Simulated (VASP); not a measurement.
Method: vdW-DF-cx, VASP's PBE PAW potentials (set 64) (plane waves; VASP).

VASP input:

### POSCAR
```
SnS2
1
    1.8330916054    -3.1750080753     0.0000000000
    1.8330916054     3.1750080753     0.0000000000
    0.0000000000     0.0000000000     5.8629767726
Sn S
1 2
Direct
  0.0000000000   0.0000000000   0.0000000000
  0.3333330000   0.6666670000   0.2527302493
  0.6666670000   0.3333330000   0.7472697507
```

**KPOINTS**
```
k-points along high-symmetry lines
10
Line-mode
Reciprocal
  0.000000   0.000000   0.000000 ! GAMMA
  0.500000  -0.000000   0.000000 ! M

  0.500000  -0.000000   0.000000 ! M
  0.333333   0.333333   0.000000 ! K

  0.333333   0.333333   0.000000 ! K
  0.000000   0.000000   0.000000 ! GAMMA

  0.000000   0.000000   0.000000 ! GAMMA
  0.000000   0.000000   0.500000 ! A

  0.000000   0.000000   0.500000 ! A
  0.500000  -0.000000   0.500000 ! L

  0.500000  -0.000000   0.500000 ! L
  0.333333   0.333333   0.500000 ! H

  0.333333   0.333333   0.500000 ! H
  0.000000   0.000000   0.500000 ! A

  0.500000  -0.000000   0.500000 ! L
  0.500000  -0.000000   0.000000 ! M

  0.333333   0.333333   0.500000 ! H
  0.333333   0.333333   0.000000 ! K
```

INCAR:
```
# general
SYSTEM   = SnS2
PREC     = Accurate
ENCUT    = 520
LREAL    = F
LASPH    = T
ICHARG   = 11

# electronic loop
EDIFF    = 1E-7
NELM     = 100
ALGO     = Normal
LMAXMIX  = 4

# smearing
ISMEAR   = 0
SIGMA    = 0.05

# functional
GGA      = CX
LUSE_VDW = T
AGGAC    = 0.0

# output
LWAVE    = F
LCHARG   = F
LORBIT   = 11
```

POTCAR, in this order: Sn_d S (PBE.64 set). Program: vasp_std. Read from the step before: CHGCAR.

The resulting files:

File OSZICAR:
```
       N       E                     dE             d eps       ncg     rms          rms(c)
DAV:   1     0.206863339052E+03    0.20686E+03   -0.12876E+04  3088   0.185E+03
DAV:   2     0.158304469294E+02   -0.19103E+03   -0.18735E+03  3336   0.415E+02
DAV:   3    -0.569073516639E+01   -0.21521E+02   -0.20612E+02  3948   0.125E+02
DAV:   4    -0.641404468758E+01   -0.72331E+00   -0.72200E+00  3861   0.234E+01
DAV:   5    -0.643330733537E+01   -0.19263E-01   -0.19259E-01  4676   0.387E+00
DAV:   6    -0.643350576838E+01   -0.19843E-03   -0.19843E-03  4141   0.339E-01
DAV:   7    -0.643351176474E+01   -0.59964E-05   -0.59963E-05  4760   0.570E-02
DAV:   8    -0.643351181234E+01   -0.47603E-07   -0.47629E-07  4129   0.501E-03
   1 F= -.64335118E+01 E0= -.64335118E+01  d E =-.256619E-14
```

OUTCAR:
```
 val. band max:        4.6377476452   @ k =   0.0741   0.0741   0.0000

 cond. band min:       5.9022066228   @ k =   0.5000   0.0000   0.3333



 k-point     1 :       0.0000    0.0000    0.0000
  band No.  band energies     occupation
      1     -16.3011      2.00000
      2     -16.3011      2.00000
      3     -16.2601      2.00000
      4     -16.2342      2.00000
      5     -16.2342      2.00000
      6      -9.1138      2.00000
      7      -7.0703      2.00000
      8      -1.1146      2.00000
      9       3.9607      2.00000
     10       3.9608      2.00000
     11       4.2181      2.00000
     12       4.2181      2.00000
     13       4.6207      2.00000
     14       6.3535      0.00000
     15       8.1712      0.00000
     16       9.9363      0.00000
     17       9.9363      0.00000

 k-point     2 :       0.0556    0.0000    0.0000
  band No.  band energies     occupation
      1     -16.3028      2.00000
      2     -16.2992      2.00000
      3     -16.2587      2.00000
      4     -16.2355      2.00000
      5     -16.2341      2.00000
      6      -9.0795      2.00000
      7      -7.0465      2.00000
      8      -1.1031      2.00000
      9       3.5774      2.00000
     10       3.7973      2.00000
     11       4.1083      2.00000
     12       4.3164      2.00000
     13       4.6301      2.00000
     14       6.5959      0.00000
     15       8.3675      0.00000
     16       9.8233      0.00000
     17      10.0013      0.00000

 k-point     3 :       0.1111    0.0000    0.0000
  band No.  band energies     occupation
      1     -16.3082      2.00000
      2     -16.2940      2.00000
      3     -16.2548      2.00000
      4     -16.2390      2.00000
      5     -16.2338      2.00000
      6      -8.9773      2.00000
      7      -6.9778      2.00000
      8      -1.0759      2.00000
      9       2.8580      2.00000
     10       3.5115      2.00000
     11       3.7161      2.00000
     12       4.4196      2.00000
...
```

The density is held fixed in this step, so its total energy and stress have no physical meaning. Unless said otherwise, spin-orbit coupling is left out, though it shifts the bands of the heavy elements here.

The compound is SnS2 in the 1T layered structure. It was relaxed first.
